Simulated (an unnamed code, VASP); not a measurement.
# MoS2: VASP beside the unnamed code, part 3 of 3

One calculation is typed for both programs; each brings its own data sets. How far apart do they land? The cell is taken from a series of runs on this material, whose earlier steps may have relaxed, scaled, displaced or heated it; both programs get it as it stands.

VASP 6.6.1 and the unnamed code.

So far: Starting point; VASP: zone-centre phonons, PBEsol with D3(BJ).

### Step 3. The unnamed code: zone-centre phonons, PBEsol with D3(BJ)

Level of this step: the unnamed code beside VASP: Kohn-Sham DFT, plane waves, PBEsol with D3(BJ) (unnamed code).

The unnamed code runs on its PAW soft_1 files.

The same cell, functional and mesh now go to the unnamed code, which takes its cutoff from its data sets.

input.yaml reads:

```yaml
crystal:
  lattice:
    - [3.1116517719, 0.0, 0.0]
    - [-1.5558258859, 2.6947694822, 0.0]
    - [0.0, 0.0, 54.67999072]
  atoms:
    - { symbol: Mo, position: [0.3333333333, 0.6666666667, 0.1802999565] }
    - { symbol: S, position: [0.6666666667, 0.3333333333, 0.1516867433] }
    - { symbol: S, position: [0.6666666667, 0.3333333333, 0.2089058127] }
    - { symbol: Mo, position: [0.6666666667, 0.3333333333, 0.2874909047] }
    - { symbol: S, position: [0.3333333333, 0.6666666667, 0.2589138694] }
    - { symbol: S, position: [0.3333333333, 0.6666666667, 0.31606794] }
    - { symbol: Mo, position: [0.3333333333, 0.6666666667, 0.3946818529] }
    - { symbol: S, position: [0.6666666667, 0.3333333333, 0.3660759967] }
    - { symbol: S, position: [0.6666666667, 0.3333333333, 0.4232950661] }
  periodic: [true, true, false]
kpoints:
  mp_grid: { grid: [9, 9, 1] }
hamiltonian:
  xc: pbesol
  dispersion: d3bj
  pseudopotentials: { kind: paw, paw: { folder: soft_1 }, xc_functional: pbe }
scf:
  occupations: { method: fixed }
output:
  eigenvalues: true
phonons:
  method: dfpt
```

On the command line:

```bash
$ dft run input.yaml --threads 8 --pin off --max-ram 20480MiB --backend cpu --events-out ev --progress --plain --runs-dir out
```

Numbers of over 12 decimals in the logs are rounded to 6 here.

What it wrote:

```text
Warning: crystal.symmetry: narrowed to the stabiliser of the run's FFT grids — unitary ops 12 → 6. A phonons.method: dfpt run fills in the rows of the dynamical matrix that it does not solve by its symmetry operations, which is exact only for operations that map its FFT grids onto themselves: filled in by any other, the frequencies could depend on the order in which like atoms are typed, or, by more than the grids' own error, on where the crystal sits among the grids' points. Excluded: 6 operations. The run can therefore solve more perturbations, solve them on more k-points, or both, and cost more. [rest of the remark cut]
Engine: dft, aarch64-unknown-linux-gnu
Pseudopotentials: kind: paw
Pseudopotential: Mo, paw, valence charge 14, recommended cutoff 420 eV (normal), soft_1/Mo.paw
Pseudopotential: S, paw, valence charge 6, recommended cutoff 420 eV (normal), soft_1/S.paw
Functional definition: PBEsol
  exchange = pbesol_x
  correlation = pbesol_c
Crystal: 9 atoms, lattice volume = 458.502 Å³
Basis set: ecut = 420 eV, 8883 PW (Γ), exchange–correlation on 48×48×750 points (8 copies of the dense FFT grid, shifted against one another)
Bands: 48, of which v1, the nominal top of the filled ones, is band 39 counted from 1 (38 counted from 0)
Symmetry: 12 space group operations
k-points: 25 of 81 (irreducible under 2 space group operations, time reversal used)
Non-local potential: Mo, projectors of the file, l = 0: 3, l = 1: 2, l = 2: 2, l = 3: 1
Non-local potential: S, projectors of the file, l = 0: 2, l = 1: 2, l = 2: 1
PAW form: soft (Blöchl's): semilocal exchange-correlation on the pseudo side does not see the compensation charge
PAW frozen core: Mo, regenerated for the run's functional, and the local potential with it (the file was generated under x = pbe(κ = 0.804, μ = 0.219515), c = pbe(β = 0.066725))
PAW frozen core: S, regenerated for the run's functional, and the local potential with it (the file was generated under x = pbe(κ = 0.804, μ = 0.219515), c = pbe(β = 0.066725))
PAW one-centre angular grid: Mo, 590 points (default); XC on 64 Gauss nodes
PAW one-centre angular grid: S, 110 points (default); XC on 64 Gauss nodes
Initial density: superposition of atomic densities (neutral atoms: chi_scale 0, normalization atom)
Initial wavefunctions: pseudopotential atomic-orbital guess
Functional: x = pbesol(κ = 0.804, μ = 0.123457), c = pbesol(β = 0.046)
SCF iter   1: F=—  HF=-20017.687234 eV  |F-HF|=—  |Δ(HF+E_count)|=         —  Δρ=4.99e-2  dr2=1.63e1  ethr=3.10e-3  ⟨swp⟩=7.5  Hψ=7341  notcnv=0  defer=122
preconditioner: auto → Resta (q_TF=auto, 2.031 Å⁻¹)  ε∞=3.1  [insulator: Δε(μ)=0.902 eV  Ē_g=8.810 eV  n_scr=34 (ndim 8)  ℏωp=12.7 eV  f_vac=0.660  ε∞_Penn≈3.1  vacuum switching on, ρ_ref=5.6e-3 e/Å³]
SCF iter   2: F=—  HF=-20015.000286 eV  |F-HF|=—  |Δ(HF+E_count)|=    2.69e0  Δρ=2.68e-2  dr2=9.61e0  ethr=3.10e-3  ⟨swp⟩=5.0  Hψ=3657  notcnv=0  defer=137
SCF iter   3: F=—  HF=-20013.755487 eV  |F-HF|=—  |Δ(HF+E_count)|=    1.24e0  Δρ=1.24e-2  dr2=5.65e-1  ethr=3.10e-3  ⟨swp⟩=4.6  Hψ=2981  notcnv=0  defer=139
SCF iter   4: F=—  HF=-20013.615996 eV  |F-HF|=—  |Δ(HF+E_count)|=   1.39e-1  Δρ=2.42e-3  dr2=2.41e-2  ethr=7.25e-4  ⟨swp⟩=3.2  Hψ=2511  notcnv=0  defer=160
SCF iter   5: F=—  HF=-20013.617758 eV  |F-HF|=—  |Δ(HF+E_count)|=   1.76e-3  Δρ=5.71e-4  dr2=2.18e-3  ethr=3.08e-5  ⟨swp⟩=3.2  Hψ=2848  notcnv=0  defer=175
SCF iter   6: F=—  HF=-20013.618668 eV  |F-HF|=—  |Δ(HF+E_count)|=   9.11e-4  Δρ=6.24e-4  dr2=5.41e-3  ethr=2.79e-6  ⟨swp⟩=4.4  Hψ=2957  notcnv=0  defer=175
SCF iter   7: F=—  HF=-20013.618040 eV  |F-HF|=—  |Δ(HF+E_count)|=   6.29e-4  Δρ=1.13e-4  dr2=1.43e-4  ethr=2.79e-6  ⟨swp⟩=3.4  Hψ=1921  notcnv=0  defer=174
SCF iter   8: F=—  HF=-20013.618035 eV  |F-HF|=—  |Δ(HF+E_count)|=   5.06e-6  Δρ=3.33e-5  dr2=3.72e-5  ethr=1.83e-7  ⟨swp⟩=4.0  Hψ=2641  notcnv=0  defer=172
SCF iter   9: F=—  HF=-20013.618042 eV  |F-HF|=—  |Δ(HF+E_count)|=   7.34e-6  Δρ=2.99e-5  dr2=4.32e-5  ethr=4.77e-8  ⟨swp⟩=2.8  Hψ=1995  notcnv=0  defer=168
SCF iter  10: F=—  HF=-20013.618037 eV  |F-HF|=—  |Δ(HF+E_count)|=   5.28e-6  Δρ=1.35e-5  dr2=9.13e-6  ethr=4.77e-8  ⟨swp⟩=2.0  Hψ=1396  notcnv=0  defer=164
SCF iter  11: F=—  HF=-20013.618036 eV  |F-HF|=—  |Δ(HF+E_count)|=   7.56e-7  Δρ=4.20e-6  dr2=6.74e-7  ethr=1.17e-8  ⟨swp⟩=3.0  Hψ=1918  notcnv=0  defer=156
SCF iter  12: F=—  HF=-20013.617730 eV  |F-HF|=—  |Δ(HF+E_count)|=   3.06e-4  Δρ=2.71e-6  dr2=2.85e-7  ethr=8.64e-10  ⟨swp⟩=2.8  Hψ=2140  notcnv=0  defer=142
SCF iter  13: F=—  HF=-20013.617730 eV  |F-HF|=—  |Δ(HF+E_count)|=   2.37e-8  Δρ=1.02e-6  dr2=4.01e-8  ethr=3.65e-10  ⟨swp⟩=2.6  Hψ=1741  notcnv=0  defer=142
SCF iter  14: F=—  HF=-20013.617730 eV  |F-HF|=—  |Δ(HF+E_count)|=  2.18e-10  Δρ=4.52e-7  dr2=1.34e-9  ethr=5.14e-11  ⟨swp⟩=3.2  Hψ=2285  notcnv=0  defer=138
SCF iter  15: F=—  HF=-20013.617730 eV  |F-HF|=—  |Δ(HF+E_count)|=  1.82e-11  Δρ=3.97e-7  dr2=1.55e-9  ethr=1.72e-12  ⟨swp⟩=3.5  Hψ=2856  notcnv=0  defer=138
SCF iter  16: F=—  HF=-20013.617730 eV  |F-HF|=—  |Δ(HF+E_count)|=  2.69e-10  Δρ=1.59e-7  dr2=2.75e-10  ethr=1.72e-12  ⟨swp⟩=3.1  Hψ=2157  notcnv=0  defer=138
SCF iter  17: F=-20013.617730 eV  HF=-20013.617730 eV  |F-HF|=1.20e-10  |Δ(HF+E_count)|=  5.09e-11  Δρ=4.90e-8  dr2=1.85e-11  ethr=1.00e-12  ⟨swp⟩=27.2  Hψ=12487  notcnv=0
SCF 1 converged in 17 iterations: F = -20013.617730 eV  dr2 = 1.85e-11
  greatest PAW one-centre occupation: 0.999 electrons in one spin orbital (limit 2), on the Mo atom at site 6 (counted from 0), in its partial waves of l = 0
DFPT response loops at Γ: preconditioner auto → none (the input reference at scf.mixing.eps_inf says where Resta's filter doesn't serve); β = 0.50; Broyden in place of MSR1
SCF converged after 17 iterations
Free energy (F): -20013.617730 eV
Harris-Foulkes:  -20013.617730 eV  (|F-HF|=1.20e-10)
Internal energy: -20013.617730 eV  (E = F + TS)
E sigma→0 (E₀):  -20013.617730 eV
Fermi energy:    -5.174157 eV
--- Per-component energies (eV) ---
  E_band       = -1731.850452
  E_kinetic    = 1910.403382
  E_local      = -529458.456549  (includes V_loc(G=0)·N_el)
  E_nonlocal   = 657.824569
  E_hartree    = 263428.961050
  E_xc         = -1058.483942
  E_vxc        = -1159.521388  (∫ρ·V_xc dr)
  E_paw        = -13016.258101  (= ΣΔE_a)
  E_vpaw       = -540.022001  (= ΣTr[D̂ρ^β])
  E_aug_tail   = 0.000122  (compensation charges beyond the density's cutoff)
  E_ewald      = 257524.528445
  E_disp       = -3.136302  (pairwise vdW)
  E_core_change = 0.999596  (= ΣΔE_core)
  E_smearing   = -0.000000  (= −TS)
  E_closure    = 0.000000  (closes the sum)
  Σ components = -20013.617730   (vs F -20013.617730, Δ=0.00e0)
--- Band table (eV; the first three rows and the last of 25) ---
  k-point 0: bands = [... 35 lower, -6.9451, -6.4028, -5.5154, -5.1742, -3.0410, -3.0410, -3.0166, -3.0166, ... 5 higher]
  k-point 1: bands = [... 35 lower, -6.6537, -6.3964, -5.7463, -5.5927, -3.2293, -3.2119, -3.2041, -3.1926, ... 5 higher]
  k-point 2: bands = [... 35 lower, -6.8785, -6.6729, -6.5595, -6.5354, -3.9234, -3.6706, -3.5236, -3.3714, ... 5 higher]
  k-point 24: bands = [... 35 lower, -7.2170, -6.6814, -6.6265, -6.5993, -4.1977, -3.8472, -3.3734, -3.1873, ... 5 higher]
--- Phonons (Γ-DFPT): 18 representative perturbations + reference, on 25 of 81 k-points (Σ response iterations 83) ---
  ASR residual: 1.080e-4 → 0.000e0 eV/Å²; symmetrization residual: 1.756e-5 eV/Å²
  The last average, over the group as it would stand without the narrowing to the FFT grids, took up to 2.757e-6 eV/Å² of the zone centre's force constants
  pairwise dispersion correction: d3bj (s6 = 1.0, s8 = 2.9491, a1 = 0.4466, a2_bohr = 6.1742), with the weights of each atom's references fixed at the reference crystal's, and the forces and stress that the weights' published response gives there kept as a pressure on the atom's counted neighbours (hamiltonian.dispersion)
  ASR residual per site (eV/Å²): 1.05e-4 3.71e-5 2.71e-5 5.22e-5 3.63e-5 3.06e-5 1.08e-4 2.95e-5 3.90e-5
  Γ frequencies (cm⁻¹): 0.00 0.00 0.00 22.56 22.56 38.26 39.50 39.50 66.80 288.67 288.67 289.99 289.99 292.27 292.27 389.70 389.70 390.64 390.64 390.74 390.74 409.66 412.27 417.56 475.84 477.18 478.22
  non-analytic LO–TO correction: not included (Born effective charges unavailable; polar crystals: no LO–TO splitting at Γ)
```

Run time: 4 min. Hardware: 8 threads of Arm Neoverse V1, shared host; peak memory 2.7 GiB.

In the SCF lines HF is the Harris–Foulkes energy and dr2 the Hartree energy of the density residual, in eV; the loop may stop once dr2 is under the threshold and the program's other checks hold. Hψ counts applications of the Hamiltonian.

### Step 4. Side by side

Known differences besides the potentials themselves: fixed occupations in the unnamed code, narrow Gaussian smearing in VASP; the unnamed code cuts the interaction across the vacuum, VASP repeats the sheet without a dipole correction; the cutoff is 420 eV in the unnamed code and 500 eV in VASP; the unnamed code makes its cores anew for this functional, VASP keeps those of its PBE data sets; the unnamed code takes the dispersion share of the force constants at frozen C6 weights, VASP differentiates the full forces; VASP uses finite displacements, the unnamed code perturbation theory. Total energies have different zeros and are not compared.

Both answers:

| quantity | unnamed code | VASP | difference |
| --- | --- | --- | --- |
| optical mode 1 to 2 (cm⁻¹) | 22.6 | 22.8 | -0.3 |
| optical mode 3 (cm⁻¹) | 38.3 | 38.5 | -0.2 |
| optical mode 4 to 5 (cm⁻¹) | 39.5 | 39.5 | 0.0 |
| optical mode 6 (cm⁻¹) | 66.8 | 66.9 | -0.09 % |
| optical mode 7 to 8 (cm⁻¹) | 288.7 | 288.2 | +0.16 % |
| optical mode 9 to 10 (cm⁻¹) | 290.0 | 289.6 | +0.15 % |
| optical mode 11 to 12 (cm⁻¹) | 292.3 | 291.9 | +0.14 % |
| optical mode 13 to 14 (cm⁻¹) | 389.7 | 389.4 | +0.08 % |
| optical mode 15 to 18 (cm⁻¹) | 390.6 | 390.3 | +0.08 % |
| optical mode 19 (cm⁻¹) | 409.7 | 409.1 | +0.14 % |
| optical mode 20 (cm⁻¹) | 412.3 | 411.8 | +0.12 % |
| optical mode 21 (cm⁻¹) | 417.6 | 417.1 | +0.10 % |
| optical mode 22 (cm⁻¹) | 475.8 | 475.6 | +0.05 % |
| optical mode 23 (cm⁻¹) | 477.2 | 477.1 | +0.01 % |
| optical mode 24 (cm⁻¹) | 478.2 | 478.2 | +0.01 % |

Modes are paired by rising frequency, not by their patterns, so a pair may set unlike modes beside each other; they are those without the splitting of longitudinal modes. Where the cell holds vacuum, a pressure given here is an average over it and none of the material.

### Step 5. Summary of results

```json
{
 "r.m.s. difference of the optical zone-centre modes, each program's sorted by frequency (zone-centre phonons, PBEsol with D3(BJ))": "0.33 cm⁻¹"
}
```

The r.m.s. difference of the optical zone-centre modes, each program's sorted by frequency is 0.33 cm⁻¹ (zone-centre phonons, PBEsol with D3(BJ)). How closely two codes agree says nothing of how well the functional describes the real material.

[Lines on the potential files, build, host, timing and source positions are cut from VASP's logs without a mark.]

[Logs are printed without paths, hosts, clocks, repeated set-up lines and the standing remarks that a program may print on its own settings, such as how far it seeks lower states.]

[Hosts, paths, dates, database ids (printed as entryN), source tags and the programs' standing remarks are cut or masked in the printed files.]

[VASP runs that did not converge can be left out without a line of their own.]
